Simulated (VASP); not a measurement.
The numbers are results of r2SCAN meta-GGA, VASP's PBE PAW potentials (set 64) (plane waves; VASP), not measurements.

A VASP calculation is set up with these files.

POSCAR:
```
Mg2Ge
1
    0.0000000000     3.1776434150     3.1776434150
    3.1776434150     0.0000000000     3.1776434150
    3.1776434150     3.1776434150     0.0000000000
Mg Ge
2 1
Direct
  0.2500000000   0.2500000000   0.2500000000
  0.7500000000   0.7500000000   0.7500000000
  0.0000000000   0.0000000000   0.0000000000
```

INCAR:
```
ISIF  =  3   ! ions, shape and volume
IBRION  =  2
NELM  =  100   ! most electronic steps
LREAL  =  .False.
LASPH  =  .True.   ! aspherical one-centre terms
LWAVE  =  .False.
PREC  =  Accurate
LMAXMIX  =  4   ! l cut-off of mixed one-centre charges
EDIFF  =  1E-6
LCHARG  =  .False.
SYSTEM  =  Mg2Ge
EDIFFG  =  -0.02
ENCUT  =  520
ALGO  =  Normal   ! blocked Davidson
ISMEAR  =  0   ! Gaussian
LMIXTAU  =  .True.
METAGGA  =  R2SCAN
SIGMA  =  0.05
NSW  =  60   ! most ionic steps
```

File KPOINTS:
```
Automatic mesh
0
Gamma
6 6 6
0 0 0
```

POTCAR, in this order: Mg Ge_d (PBE.64 set). Program: vasp_std.

Problem. Estimate the energy per atom (σ→0), volume per atom, band gap (on the k-mesh).

Solution. 
```json
{
 "energy per atom (σ→0)": "-7.737 eV/atom",
 "band gap (on the k-mesh)": "0.43 eV",
 "volume_per_atom": "21.44 Å³/atom"
}
```

File OSZICAR:
```
...
DAV:   3    -0.232112638748E+02    0.17483E-03   -0.24332E-04   496   0.242E-01    0.246E-02
DAV:   4    -0.232112589378E+02    0.49370E-05   -0.16394E-05   436   0.662E-02    0.990E-03
DAV:   5    -0.232112491078E+02    0.98300E-05   -0.64851E-06   416   0.390E-02    0.339E-03
DAV:   6    -0.232112565905E+02   -0.74827E-05   -0.25890E-06   416   0.197E-02    0.138E-03
DAV:   7    -0.232112495702E+02    0.70203E-05   -0.48303E-07   258   0.813E-03    0.395E-04
DAV:   8    -0.232112511759E+02   -0.16057E-05   -0.57720E-08   208   0.278E-03    0.685E-05
DAV:   9    -0.232112510513E+02    0.12460E-06   -0.61881E-09   208   0.106E-03
   3 F= -.23211251E+02 E0= -.23211251E+02  d E =0.597094E-04
```

The compound is Mg2Ge in the antifluorite structure. This run relaxes it. Symmetry was kept, so distortions that lower it aren't found. The start is the result of an earlier pass.
